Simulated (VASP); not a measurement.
**A VASP 6.6.1 single-point calculation on Li3Bi**

INCAR

```
NSW = 0
ISMEAR = -1
ENCUT = 500
EDIFF = 1E-7
PREC = Accurate
NBANDS = 13
LCHARG = .FALSE.
LASPH = .TRUE.
SIGMA = 0.02
IBRION = -1
LREAL = .FALSE.
NELM = 86
ISIF = 2
LWAVE = .FALSE.
GGA = PE
```

KPOINTS

```
KPOINTS created by Atomic Simulation Environment
0
Gamma
6 6 6
0 0 0
```

POSCAR

```
Li Bi
 1.0000000000000000
    -0.0335069462000000    3.3171876702000000    3.3171876702000000
     3.3171876702000000   -0.0335069462000000    3.3171876702000000
     3.3171876702000000    3.3171876702000000   -0.0335069462000000
 Li  Bi
   3   1
Cartesian
  1.6502170985500000  1.6502170985500000  1.6502170985500000
  4.9506512956500011  4.9506512956500011  4.9506512956500002
  3.3004341971000000  3.3004341971000000  3.3004341971000000
  0.0000000000000000  0.0000000000000000  0.0000000000000000
```

The recommended PBE PAW datasets give the neutral cell 24 valence electrons.

Command

```
mpirun -np 1 vasp_std
```

Q: Predict the outcome of this run.

A: It converged. Results: gap between bands v and c on the k mesh 0.34 eV; least direct gap on the k mesh 1.00 eV; pressure 0.6 GPa. Band v is the last that the valence electrons fill when counted band by band, and c is the next.

OSZICAR

```
N       E                     dE             d eps       ncg     rms          rms(c)
DAV:   1     0.179607851295E+03    0.17961E+03   -0.12262E+04   840   0.198E+03
DAV:   2     0.982090389377E+01   -0.16979E+03   -0.16824E+03   912   0.465E+02
DAV:   3    -0.978045480978E+01   -0.19601E+02   -0.19161E+02  1542   0.130E+02
DAV:   4    -0.116466360927E+02   -0.18662E+01   -0.18652E+01  1288   0.385E+01
DAV:   5    -0.118672334665E+02   -0.22060E+00   -0.22059E+00  1507   0.906E+00    0.200E+00
DAV:   6    -0.118028366448E+02    0.64397E-01   -0.67729E-02  1186   0.444E+00    0.106E+00
DAV:   7    -0.117766948342E+02    0.26142E-01   -0.76566E-02  1111   0.363E+00    0.221E-01
DAV:   8    -0.117779041647E+02   -0.12093E-02   -0.11849E-02  1438   0.814E-01    0.836E-02
DAV:   9    -0.117779287929E+02   -0.24628E-04   -0.41732E-04  1168   0.147E-01    0.530E-02
DAV:  10    -0.117779302410E+02   -0.14482E-05   -0.14574E-04  1488   0.117E-01    0.986E-03
DAV:  11    -0.117779301148E+02    0.12624E-06   -0.16449E-05  1262   0.309E-02    0.457E-03
DAV:  12    -0.117779304382E+02   -0.32339E-06   -0.66294E-06  1416   0.165E-02    0.132E-03
DAV:  13    -0.117779300541E+02    0.38403E-06   -0.36921E-07   751   0.407E-03    0.368E-04
DAV:  14    -0.117779300320E+02    0.22122E-07   -0.29985E-08   571   0.157E-03
   1 F= -.11777930E+02 E0= -.11777929E+02  d E =-.138364E-05
```

Standard output (part)

```
POSCAR found type information on POSCAR LiBi
 POSCAR found :  2 types and       4 ions
 LDA part: xc-table for (Slater+PW92), standard interpolation
 POSCAR, INCAR and KPOINTS ok, starting setup
 WAVECAR not read
 entering main loop
```

On sound settings PBE gives a gap of 0.33 eV on its mesh and a pressure of 0.6 GPa for the intended cell.

The VASP run behind this (4 atoms in its input) took 30 s of wall time on one MPI rank of Intel Xeon Platinum 8488C. The host was shared, so the time is rough.
